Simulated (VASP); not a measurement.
Output of a VASP run:

### OSZICAR
```
...
DAV:   6    -0.276973722542E+02    0.18459E-05   -0.12655E-05  1330   0.133E-02    0.549E-03
DAV:   7    -0.276973730052E+02   -0.75095E-06   -0.23298E-06   844   0.792E-03
  14 F= -.27697373E+02 E0= -.27697373E+02  d E =-.492495E-03
       N       E                     dE             d eps       ncg     rms          rms(c)
DAV:   1    -0.277596691424E+02   -0.62297E-01   -0.29744E+00  1248   0.659E+00    0.190E+00
DAV:   2    -0.277107820974E+02    0.48887E-01   -0.17345E-01  1286   0.211E+00    0.647E-01
DAV:   3    -0.277013713986E+02    0.94107E-02   -0.16093E-02  1382   0.474E-01    0.510E-01
DAV:   4    -0.276979507759E+02    0.34206E-02   -0.56048E-03  1284   0.220E-01    0.169E-01
DAV:   5    -0.276977631431E+02    0.18763E-03   -0.62895E-04  1488   0.992E-02    0.108E-01
DAV:   6    -0.276977589628E+02    0.41803E-05   -0.10933E-04  1330   0.392E-02    0.153E-02
DAV:   7    -0.276977591526E+02   -0.18976E-06   -0.18465E-05  1400   0.197E-02    0.114E-02
DAV:   8    -0.276977618003E+02   -0.26477E-05   -0.38830E-06  1064   0.651E-03    0.528E-03
DAV:   9    -0.276977623914E+02   -0.59107E-06   -0.86745E-07   848   0.287E-03
  15 F= -.27697762E+02 E0= -.27697762E+02  d E =-.881881E-03
       N       E                     dE             d eps       ncg     rms          rms(c)
DAV:   1    -0.277017767849E+02   -0.40150E-02   -0.18932E-01  1248   0.166E+00    0.471E-01
DAV:   2    -0.276986264070E+02    0.31504E-02   -0.11179E-02  1286   0.534E-01    0.160E-01
DAV:   3    -0.276980366140E+02    0.58979E-03   -0.10619E-03  1370   0.121E-01    0.126E-01
DAV:   4    -0.276978519248E+02    0.18469E-03   -0.34932E-04  1272   0.546E-02    0.400E-02
DAV:   5    -0.276978452880E+02    0.66368E-05   -0.43249E-05  1472   0.272E-02    0.256E-02
DAV:   6    -0.276978478755E+02   -0.25875E-05   -0.68368E-06  1310   0.973E-03    0.433E-03
DAV:   7    -0.276978468167E+02    0.10588E-05   -0.14133E-06   764   0.634E-03    0.326E-03
DAV:   8    -0.276978465417E+02    0.27499E-06   -0.43996E-07   726   0.248E-03
  16 F= -.27697847E+02 E0= -.27697847E+02  d E =-.966031E-03
       N       E                     dE             d eps       ncg     rms          rms(c)
DAV:   1    -0.277002356338E+02   -0.23888E-02   -0.20447E-01  1248   0.155E+00    0.419E-01
DAV:   2    -0.276986922112E+02    0.15434E-02   -0.12222E-02  1356   0.477E-01    0.119E-01
DAV:   3    -0.276983572056E+02    0.33501E-03   -0.75641E-04  1374   0.106E-01    0.935E-02
DAV:   4    -0.276982488168E+02    0.10839E-03   -0.16334E-04  1320   0.352E-02    0.436E-02
DAV:   5    -0.276982326855E+02    0.16131E-04   -0.30687E-05  1492   0.192E-02    0.174E-02
DAV:   6    -0.276982321719E+02    0.51368E-06   -0.21861E-06   874   0.574E-03
  17 F= -.27698232E+02 E0= -.27698232E+02  d E =-.385630E-03
       N       E                     dE             d eps       ncg     rms          rms(c)
DAV:   1    -0.276985892830E+02   -0.35660E-03   -0.28684E-02  1248   0.582E-01    0.157E-01
DAV:   2    -0.276983773287E+02    0.21195E-03   -0.17184E-03  1348   0.179E-01    0.442E-02
DAV:   3    -0.276983284636E+02    0.48865E-04   -0.10699E-04  1394   0.398E-02    0.350E-02
DAV:   4    -0.276983102272E+02    0.18236E-04   -0.23122E-05  1322   0.132E-02    0.165E-02
DAV:   5    -0.276983062448E+02    0.39824E-05   -0.45338E-06  1194   0.748E-03    0.579E-03
DAV:   6    -0.276983060135E+02    0.23129E-06   -0.41188E-07   720   0.254E-03
  18 F= -.27698306E+02 E0= -.27698306E+02  d E =-.459472E-03
```

OUTCAR:
```
------------------------ aborting loop because EDIFF is reached ----------------------------------------
  FORCE on cell =-STRESS in cart. coord.  units (eV):
  Direction    XX          YY          ZZ          XY          YZ          ZX
  --------------------------------------------------------------------------------------
  Total        0.0292226      0.0292226     -0.1150590      0.0000000     -0.0000000     -0.0000000
  in kB        0.0778473      0.0778473     -0.3065109      0.0000000     -0.0000000     -0.0000000
  external PRESSURE =      -0.0502721 kB  Pullay stress =       0.0000000 kB
  volume of cell :      601.43
      direct lattice vectors                 reciprocal lattice vectors
     4.325663067 -0.000000000 -0.000000000     0.231178431  0.133470929  0.000000000
    -2.162831533  3.746134114  0.000000000     0.000000000  0.266941858  0.000000000
     0.000000000 -0.000000000 37.114996330     0.000000000 -0.000000000  0.026943287
  FREE ENERGIE OF THE ION-ELECTRON SYSTEM (eV)
  ---------------------------------------------------
  free  energy   TOTEN  =       -27.6983060135 eV

  energy  without entropy=      -27.6983060135  energy(sigma->0) =      -27.69830601

 reached required accuracy - stopping structural energy minimisation
```
(Selected blocks of OUTCAR.)

POSCAR:
```
CdI2
1
    4.2250100000     0.0000000000     0.0000000000
   -2.1125050000     3.6589660000     0.0000000000
    0.0000000000     0.0000000000    35.8271980000
Cd I
5 10
Direct
  0.6666670000   0.3333330000   0.8001500000
  0.3333330000   0.6666670000   0.1998500000
  0.0000000000   0.0000000000   0.4000600000
  0.0000000000   0.0000000000   0.5999400000
  0.0000000000   0.0000000000   0.0000000000
  0.6666670000   0.3333330000   0.9526800000
  0.3333330000   0.6666670000   0.0473200000
  0.6666670000   0.3333330000   0.1525600000
  0.3333330000   0.6666670000   0.8474400000
  0.3333330000   0.6666670000   0.4473100000
  0.6666670000   0.3333330000   0.5526900000
  0.6666670000   0.3333330000   0.3526800000
  0.3333330000   0.6666670000   0.6473200000
  0.0000000000   0.0000000000   0.7528000000
  0.0000000000   0.0000000000   0.2472000000
```

**Question.** Reconstruct the remaining input files.

**Answer.** Several could match; the one computed here: the input of the run itself, PBE GGA, plane waves, VASP's PBE PAW potentials (set 64).

### KPOINTS
```
Automatic
0
Gamma
  7 7 1
```

INCAR:
```
! general
SYSTEM   =  CdI2
PREC     =  Accurate
ENCUT    =  300
LREAL    =  Auto
LASPH    =  .TRUE.

! electronic loop
EDIFF    =  1E-6
NELM     =  100
ALGO     =  Normal
LMAXMIX  =  4

! smearing
ISMEAR   =  0
SIGMA    =  0.02

! functional
GGA      =  PE

! ions
IBRION   =  2
NSW      =  50
ISIF     =  3
EDIFFG   =  -0.01

! output
LWAVE    =  .FALSE.
LCHARG   =  .FALSE.
```

POTCAR, in this order: Cd I (PBE.64 set). Program: vasp_std.

At this cut-off the stress carries a Pulay error, which pulls relaxed volumes low. Energy and stress use the plane-wave basis of the starting cell.

The structure comes from a computed database's CdI2 entry; how it stands against other phases isn't given here. This run relaxes it. Symmetry was kept, so distortions that lower it aren't found. The run is one of a series of settings (EDIFFG = -0.01, IBRION = 2, ISIF = 3, NSW = 50 against the base run), some of them coarse on purpose.
